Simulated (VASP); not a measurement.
Level of theory: LDA (Ceperley-Alder, Perdew-Zunger), VASP's LDA PAW potentials (set 64) (plane waves; VASP).

The input files of a VASP run:

**INCAR**
```
SYSTEM = C
PREC = Accurate; ENCUT = 520; LREAL = .FALSE.
LASPH = .TRUE.
EDIFF = 1E-8; NELM = 100; ALGO = Normal
ISMEAR = 0; SIGMA = 0.01
LWAVE = .FALSE.; LCHARG = .FALSE.
LEPSILON = .TRUE.
```

KPOINTS:
```
Automatic mesh
0
Gamma
13 13 13
0 0 0
```

POSCAR:
```
C
1
    0.0000000000     1.7911827881     1.7911827881
    1.7911827881     0.0000000000     1.7911827881
    1.7911827881     1.7911827881     0.0000000000
C
2
Direct
  0.0000000000   0.0000000000   0.0000000000
  0.2500000000   0.2500000000   0.2500000000
```

POTCAR, in this order: C (LDA.64 set). Program: vasp_std.

Output

OUTCAR:
```
 ion  position               nearest neighbor table
   1  0.000  0.000  0.000-   2 1.55   2 1.55   2 1.55   2 1.55
   2  0.250  0.250  0.250-   1 1.55   1 1.55   1 1.55   1 1.55
  LATTYP: Found a face centered cubic cell.
 ALAT       =     3.5823655762
 Subroutine PRICEL returns:
 Original cell was already a primitive cell.
 Subroutine GETGRP returns: Found 48 space group operations
The static configuration has the point symmetry T_d .
 The point group associated with its full space group is O_h .
The dynamic configuration has the point symmetry T_d .
 Subroutine INISYM returns: Found 48 space group operations
 Subroutine IBZKPT returns following result:
 Found     84 irreducible k-points:

 Following reciprocal coordinates:
            Coordinates               Weight
  0.000000  0.000000  0.000000      1.000000
  0.076923  0.000000  0.000000      8.000000
  0.153846  0.000000  0.000000      8.000000
  0.230769  0.000000  0.000000      8.000000
  0.307692  0.000000  0.000000      8.000000
  0.384615  0.000000  0.000000      8.000000
  0.461538  0.000000  0.000000      8.000000
  0.076923  0.076923  0.000000      6.000000
  0.153846  0.076923  0.000000     24.000000
  0.230769  0.076923  0.000000     24.000000
  0.307692  0.076923  0.000000     24.000000
  0.384615  0.076923  0.000000     24.000000
  0.461538  0.076923  0.000000     24.000000
 -0.461538  0.076923  0.000000     24.000000
 -0.384615  0.076923  0.000000     24.000000
 -0.307692  0.076923  0.000000     24.000000
 -0.230769  0.076923  0.000000     24.000000
 -0.153846  0.076923  0.000000     24.000000
 -0.076923  0.076923  0.000000     12.000000
  0.153846  0.153846  0.000000      6.000000
  0.230769  0.153846  0.000000     24.000000
  0.307692  0.153846  0.000000     24.000000
  0.384615  0.153846  0.000000     24.000000
...
```

### OSZICAR
```
...
 Linear response G [H, r] |phi>, progress :
  Direction:   2
       N       E                     dE             d eps       ncg     rms
RMM:   1    -0.358951604541E+02   -0.35895E+02   -0.55874E+01  3011   0.524E+01
RMM:   2    -0.329258218020E+02    0.29693E+01   -0.88428E-01  2123   0.986E+00
RMM:   3    -0.329333299267E+02   -0.75081E-02   -0.62690E-03  2285   0.760E-01
RMM:   4    -0.329334084995E+02   -0.78573E-04   -0.63829E-05  2360   0.871E-02
RMM:   5    -0.329334111319E+02   -0.26324E-05   -0.75423E-07  2349   0.970E-03
RMM:   6    -0.329334112442E+02   -0.11236E-06    0.21263E-09  2361   0.127E-03
RMM:   7    -0.329334112660E+02   -0.21757E-07   -0.10056E-07  1863   0.174E-04
RMM:   8    -0.329334112604E+02    0.55792E-08   -0.16493E-07  1515   0.467E-05
RMM:   9    -0.329334112595E+02    0.89288E-09   -0.12403E-07  1499   0.374E-05
RMM:  10    -0.329334112663E+02   -0.68002E-08   -0.15994E-07  1338   0.359E-05
RMM:  11    -0.329334112653E+02    0.10135E-08   -0.14080E-07  1162   0.359E-05
RMM:  12    -0.329334112659E+02   -0.53771E-09   -0.15797E-07   792   0.359E-05
 Linear response G [H, r] |phi>, progress :
  Direction:   3
       N       E                     dE             d eps       ncg     rms
RMM:   1    -0.253399492744E+02   -0.25340E+02    0.20948E+01  2966   0.512E+01
RMM:   2    -0.223754328371E+02    0.29645E+01   -0.86895E-01  2093   0.105E+01
RMM:   3    -0.224115352523E+02   -0.36102E-01    0.81616E-03  2179   0.844E-01
RMM:   4    -0.224134014182E+02   -0.18662E-02    0.81904E-04  2270   0.112E-01
RMM:   5    -0.224134858972E+02   -0.84479E-04    0.23089E-04  2207   0.170E-02
RMM:   6    -0.224135071300E+02   -0.21233E-04    0.27559E-05  2146   0.277E-03
RMM:   7    -0.224135097335E+02   -0.26035E-05   -0.14435E-05  1681   0.551E-04
RMM:   8    -0.224135106010E+02   -0.86753E-06   -0.18818E-04  1402   0.113E-04
RMM:   9    -0.224135102814E+02    0.31962E-06   -0.14050E-04  1284   0.523E-05
RMM:  10    -0.224135111941E+02   -0.91266E-06   -0.15467E-06  1083   0.379E-05
RMM:  11    -0.224135110591E+02    0.13498E-06    0.19378E-06   844   0.363E-05
RMM:  12    -0.224135110589E+02    0.15388E-09    0.00000E+00   544   0.362E-05
 Linear response to external field (no local field effect), progress :
  Direction:   1
       N       E                     dE             d eps       ncg     rms          rms(c)
RMM:   1    -0.187194042769E+00   -0.18719E+00   -0.69350E-01  2752   0.288E+00
RMM:   2    -0.191947075866E+00   -0.47530E-02   -0.16229E-03  2114   0.375E-01
RMM:   3    -0.191960850000E+00   -0.13774E-04   -0.11979E-05  2124   0.254E-02
RMM:   4    -0.191960961008E+00   -0.11101E-06   -0.10560E-07  2146   0.282E-03
RMM:   5    -0.191960961866E+00   -0.85844E-09   -0.10507E-09  1803   0.240E-04
 Linear response to external field (no local field effect), progress :
  Direction:   2
       N       E                     dE             d eps       ncg     rms          rms(c)
RMM:   1    -0.184336473034E+00   -0.18434E+00   -0.66632E-01  2745   0.291E+00
RMM:   2    -0.188964750128E+00   -0.46283E-02   -0.15260E-03  2116   0.376E-01
RMM:   3    -0.188976557018E+00   -0.11807E-04   -0.10973E-05  2122   0.245E-02
RMM:   4    -0.188976655282E+00   -0.98264E-07   -0.88990E-08  2151   0.263E-03
RMM:   5    -0.188976655957E+00   -0.67493E-09   -0.88343E-10  1798   0.220E-04
 Linear response to external field (no local field effect), progress :
  Direction:   3
       N       E                     dE             d eps       ncg     rms          rms(c)
RMM:   1    -0.934593614506E-01   -0.93459E-01   -0.33539E-01  2747   0.215E+00
RMM:   2    -0.960786428637E-01   -0.26193E-02   -0.77252E-04  2112   0.262E-01
RMM:   3    -0.960859037003E-01   -0.72608E-05   -0.69129E-06  2118   0.181E-02
RMM:   4    -0.960859820534E-01   -0.78353E-07   -0.66963E-08  2180   0.207E-03
RMM:   5    -0.960859827382E-01   -0.68480E-09   -0.93714E-10  1646   0.191E-04
 Linear response to external field, progress :
  Direction:   1
       N       E                     dE             d eps       ncg     rms          rms(c)
RMM:   1    -0.155015092038E+00   -0.15502E+00   -0.56525E-01  6438   0.265E+00
RMM:   2    -0.158996889406E+00   -0.39818E-02   -0.13036E-03  4940   0.338E-01    0.721E-01
RMM:   3    -0.156632322317E+00    0.23646E-02   -0.87456E-04  4889   0.273E-01    0.420E-01
RMM:   4    -0.162209027724E+00   -0.55767E-02   -0.12811E-03  4905   0.335E-01    0.319E-02
RMM:   5    -0.162623921984E+00   -0.41489E-03   -0.14529E-05  5016   0.355E-02    0.303E-03
RMM:   6    -0.162641975822E+00   -0.18054E-04   -0.10227E-07  5189   0.310E-03    0.151E-03
RMM:   7    -0.162643624548E+00   -0.16487E-05   -0.99942E-09  5202   0.107E-03    0.161E-04
RMM:   8    -0.162644760403E+00   -0.11359E-05   -0.30638E-10  4482   0.158E-04    0.308E-05
RMM:   9    -0.162644669184E+00    0.91219E-07    0.00000E+00  2512   0.315E-05    0.408E-06
 Linear response to external field, progress :
  Direction:   2
       N       E                     dE             d eps       ncg     rms          rms(c)
RMM:   1    -0.154987940111E+00   -0.15499E+00   -0.56498E-01  6450   0.265E+00
RMM:   2    -0.158996789704E+00   -0.40088E-02   -0.13088E-03  4940   0.338E-01    0.721E-01
RMM:   3    -0.156633533277E+00    0.23633E-02   -0.87499E-04  4889   0.273E-01    0.420E-01
RMM:   4    -0.162210506389E+00   -0.55770E-02   -0.12814E-03  4905   0.335E-01    0.319E-02
RMM:   5    -0.162627900528E+00   -0.41739E-03   -0.14520E-05  5015   0.355E-02    0.303E-03
RMM:   6    -0.162646143762E+00   -0.18243E-04   -0.10185E-07  5186   0.310E-03    0.151E-03
RMM:   7    -0.162647627456E+00   -0.14837E-05   -0.99719E-09  5200   0.107E-03    0.161E-04
RMM:   8    -0.162648792605E+00   -0.11651E-05   -0.31501E-10  4495   0.158E-04    0.309E-05
RMM:   9    -0.162648698985E+00    0.93620E-07    0.00000E+00  2529   0.316E-05    0.409E-06
 Linear response to external field, progress :
  Direction:   3
       N       E                     dE             d eps       ncg     rms          rms(c)
RMM:   1    -0.154986845659E+00   -0.15499E+00   -0.56497E-01  6449   0.265E+00
RMM:   2    -0.158996789099E+00   -0.40099E-02   -0.13089E-03  4940   0.338E-01    0.721E-01
RMM:   3    -0.156633533187E+00    0.23633E-02   -0.87499E-04  4889   0.273E-01    0.420E-01
RMM:   4    -0.162210508245E+00   -0.55770E-02   -0.12814E-03  4905   0.335E-01    0.319E-02
RMM:   5    -0.162626632203E+00   -0.41612E-03   -0.14520E-05  5015   0.355E-02    0.303E-03
RMM:   6    -0.162644884889E+00   -0.18253E-04   -0.10186E-07  5184   0.310E-03    0.151E-03
RMM:   7    -0.162646418508E+00   -0.15336E-05   -0.99719E-09  5203   0.107E-03    0.161E-04
RMM:   8    -0.162647577430E+00   -0.11589E-05   -0.31185E-10  4477   0.158E-04    0.309E-05
RMM:   9    -0.162647483701E+00    0.93729E-07    0.00000E+00  2547   0.316E-05    0.409E-06
```

OUTCAR:
```
------------------------ aborting loop because EDIFF is reached ----------------------------------------

 HEAD OF MICROSCOPIC STATIC DIELECTRIC TENSOR (INDEPENDENT PARTICLE, excluding Hartree and local field effects)
 ------------------------------------------------------
           6.006854    -0.000000     0.000000
           0.000000     6.006854     0.000000
          -0.000000     0.000000     6.006854
 ------------------------------------------------------

 MACROSCOPIC STATIC DIELECTRIC TENSOR (including local field effects in DFT)
 ------------------------------------------------------
           5.824964     0.000000    -0.000000
          -0.000000     5.824964     0.000000
          -0.000000    -0.000000     5.824964
 ------------------------------------------------------

 PIEZOELECTRIC TENSOR (including local field effects)  for field in x, y, z        (e  Angst)
          XX          YY          ZZ          XY          YZ          ZX
  --------------------------------------------------------------------------------
  x     0.00000    -0.00000     0.00000     0.00000     0.00000     0.00000
  y    -0.00000     0.00000    -0.00000     0.00000     0.00000    -0.00000
  z    -0.00000     0.00000    -0.00000    -0.00000     0.00000     0.00000

 PIEZOELECTRIC TENSOR (including local field effects)  for field in x, y, z        (C/m^2)
          XX          YY          ZZ          XY          YZ          ZX
  --------------------------------------------------------------------------------
  x     0.00000    -0.00000     0.00000     0.00000     0.00000     0.00000
  y    -0.00000     0.00000    -0.00000     0.00000     0.00000    -0.00000
  z    -0.00000     0.00000    -0.00000    -0.00000     0.00000     0.00000

 BORN EFFECTIVE CHARGES (including local field effects) (in |e|, cummulative output)
 ---------------------------------------------------------------------------------
 ion    1
    1     0.00000     0.00000     0.00000
    2     0.00000     0.00000     0.00000
    3     0.00000     0.00000    -0.00000
 ion    2
    1    -0.00000     0.00000     0.00000
    2     0.00000    -0.00000     0.00000
    3     0.00000     0.00000     0.00000
```
(Selected blocks of OUTCAR.)

The compound is C in the diamond structure. This cell is one point of a volume scan, at 1.04 of the reference volume.
